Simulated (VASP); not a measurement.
Na₂S (antifluorite), at 0.96 of the tabulated volume:

```xyz
3
Lattice="0.0000 3.2258 3.2258 3.2258 0.0000 3.2258 3.2258 3.2258 0.0000" Properties=species:S:1:pos:R:3 pbc="T T T"
Na     1.6129     1.6129     1.6129
Na     4.8387     4.8387     4.8387
S      0.0000     0.0000     0.0000
```

The lowest empty band near Γ, direction [110], from PBE with spin-orbit coupling in VASP (PAW); its two spin partners are averaged. The gap over the points computed is 2.60 eV, and the next band on that side lies 5.25 eV away at the edge.

Numerical set-up: 400 eV cut-off, 7×7×7 Γ-centred mesh, Gaussian smearing of 0.050 eV, potentials Na_pv S.

```json
[
 {"distance from the edge in k (1/Å)": "0.018", "distance in energy (meV)": "4.3"},
 {"distance from the edge in k (1/Å)": "0.025", "distance in energy (meV)": "8.2"},
 {"distance from the edge in k (1/Å)": "0.035", "distance in energy (meV)": "16.1"},
 {"distance from the edge in k (1/Å)": "0.050", "distance in energy (meV)": "32.6"},
 {"distance from the edge in k (1/Å)": "0.070", "distance in energy (meV)": "63.1"}
]
```

### Question
Fit E(1 + αE) = ħ²k²/2m* (ħ²/2m0 = 3.810 eV Å²) and predict the row at 0.095 1/Å.

### Answer
Least squares on the energies gives the electron mass m* = 0.288 m0 and α = 0.42 per eV, and so 113.8 meV. The run gave 114.1 meV, +0.3 meV from the fit.

Left out are points under 3 meV from the edge, since the levels carry 0.1 meV, and points farther than half the way to the next band.

The compound is Na2S in the antifluorite structure. The cell was not relaxed at this level.
